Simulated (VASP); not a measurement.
An input for Quantum ESPRESSO's pw.x (written as the equivalent of a VASP run, and not itself run):

```
&CONTROL
  calculation = 'scf'
  pseudo_dir = './pseudo'
  outdir = './out'
  tprnfor = .true.
  tstress = .true.
/
&SYSTEM
  ibrav = 0
  nat = 2
  ntyp = 2
  ecutwfc = 46.3
  occupations = 'smearing'
  smearing = 'gaussian'
  degauss = 0.003675
  input_dft = 'pbe'
/
&ELECTRONS
  conv_thr = 7.3e-09
  electron_maxstep = 100
/
ATOMIC_SPECIES
  Rb 85.468 Rb.upf
  Br 79.904 Br.upf
CELL_PARAMETERS angstrom
     0.0000000    3.5108105    3.5108105
     3.5108105    0.0000000    3.5108105
     3.5108105    3.5108105    0.0000000
ATOMIC_POSITIONS crystal
  Rb   0.0000000  0.0000000  0.0000000
  Br   0.4893187  0.5106813  0.4893187
K_POINTS automatic
  6 6 6 0 0 0
```

### Question
Translate this input to VASP (INCAR, KPOINTS, POSCAR, choice of POTCAR).

### Answer
Several could match; the one computed here: 
INCAR:
```
SYSTEM = RbBr
PREC = Accurate; ENCUT = 480; LREAL = F
LASPH = T
EDIFF = 1E-7; NELM = 100; ALGO = Normal
LMAXMIX = 4
ISMEAR = 0; SIGMA = 0.05
GGA = PE
ISIF = 2
LWAVE = F; LCHARG = F
```

KPOINTS:
```
Regular mesh
0
G
6 6 6
```

POSCAR:
```
RbBr
3.510810
  0.0000000000   1.0000001404   1.0000001404
  1.0000001404   0.0000000000   1.0000001404
  1.0000001404   1.0000001404   0.0000000000
Rb Br
1 1
direct
  0.0000000000   0.0000000000   0.0000000000
  0.4893187057   0.5106812943   0.4893187057
```

POTCAR, in this order: Rb_sv Br (PBE.64 set). Program: vasp_std.

Limits of the translation: the potentials are each code's own (VASP's PAW set, PseudoDojo norm-conserving files in pw.x), so ENCUT and ecutwfc are chosen apart and not converted; conv_thr bounds pw.x's estimated SCF error, while EDIFF bounds the energy change between steps.

The compound is RbBr in the rock salt structure. This cell was strained or had an atom moved on purpose.
